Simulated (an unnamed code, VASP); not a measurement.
**Two plane-wave programs on CoS**

The input INCAR:

```
SYSTEM = CoS
ALGO = Fast
EDIFF = 1E-7
EDIFFG = -0.005
ENCUT = 600
IBRION = 2
ISIF = 3
ISMEAR = -1
ISPIN = 2
LASPH = .TRUE.
LCHARG = .FALSE.
LMAXMIX = 4
LORBIT = 11
LREAL = .FALSE.
LWAVE = .FALSE.
MAGMOM = 2 0
NELM = 120
NSW = 60
PREC = Accurate
PSTRESS = 0
SIGMA = 0.05
```

Contents of KPOINTS:

```
k-points
0
G
  7 7 6
  0 0 0
```

The input POSCAR:

```
CoS
1.0
    3.4555228400      0.0000000000      0.0000000000
   -1.7277614200      2.9925705600      0.0000000000
    0.0000000000      0.0000000000      3.3724190900
Co S
1 1
Direct
    0.0000000000      0.0000000000      0.0000000000
    0.6666666667      0.3333333333      0.5000000000
```

The input input.yaml:

```yaml
crystal:
  lattice:
    - [3.45552284, 0.0, 0.0]
    - [-1.72776142, 2.99257056, 0.0]
    - [0.0, 0.0, 3.37241909]
  atoms:
    - { symbol: Co, position: [0.0, 0.0, 0.0], spin: 2.0 }
    - { symbol: S, position: [0.6666666667, 0.3333333333, 0.5] }
hamiltonian:
  xc: lda
  pseudopotentials: { kind: paw }
magnetization:
  spin_polarized: true
kpoints:
  mp_grid: { grid: [7, 7, 6] }
scf:
  occupations: { method: fermi_dirac, width: 0.05 }
output:
  forces: true
  stress: true
  eigenvalues: true
relax:
  f_tol: 0.01
  max_steps: 40
  cell: { stress_tol: 0.05 }
```

Measurements of this composition are mostly on another form, of space group No. 194.

Alike in both runs: task relaxation of cell and atoms; functional LDA; k mesh 7 × 7 × 6; occupations fermi-dirac, width 0.05 eV; collinear spin, ferromagnetic start.

```csv
,VASP,unnamed code
version,VASP 6.6.1,unnamed code
potentials or method,"VASP PAW LDA potentials, release 64 (Co, S)",unnamed-code PAW
plane-wave cutoff (eV),600,420
valence electrons in the cell,15,23
```

|  | VASP | unnamed code | unnamed code less VASP |
| --- | --- | --- | --- |
| gap on the k mesh at the Fermi level, each at its own relaxed structure (eV) | none | none | - |
| net moment per atom (μB) | 0.17 | 0.19 | +0.020 |
| size of the moment on the site where the two differ most (μB) | 0.31 | 0.34 | +0.034 |
| relaxed volume (Å³/atom) | 11.85 | 11.84 | -0.010 |
| relaxed cell length with the largest relative difference (Å) | 2.842 | 2.839 | -0.0029 |
| energy change over the relaxation (meV/atom) | -714 | -698 | +15.8 |

Site moments also hang on the region over which each program counts them. A gap of «none» marks a metal or a gap that the smearing closes. The two sets of potentials don't hold the same shells in valence.

Caveats: the volume moved by over 15 %; the plane-wave basis is chosen anew once the cell has moved, so the energies of steps on either side of that aren't comparable (unnamed code); the PAW data sets come from PBE, with cores solved anew for the run's functional, which leaves a small shift of forces and pressure (unnamed code). With open d or f shells a metallic result of LDA can be an artefact of self-interaction; +U or a hybrid may open a gap.

How long it took:

- unnamed code: 21 s of wall time on 2 threads of an Arm Neoverse V2, started by `dft run input.yaml --threads 2 --pin off --max-ram 5632MiB --backend cpu --events-out ev --progress --plain --runs-dir out`.

Each run was timed once on a host shared with other jobs, which can slow it. The unnamed code's time covers its whole relaxation, of 10 steps. The unnamed code was a development build.
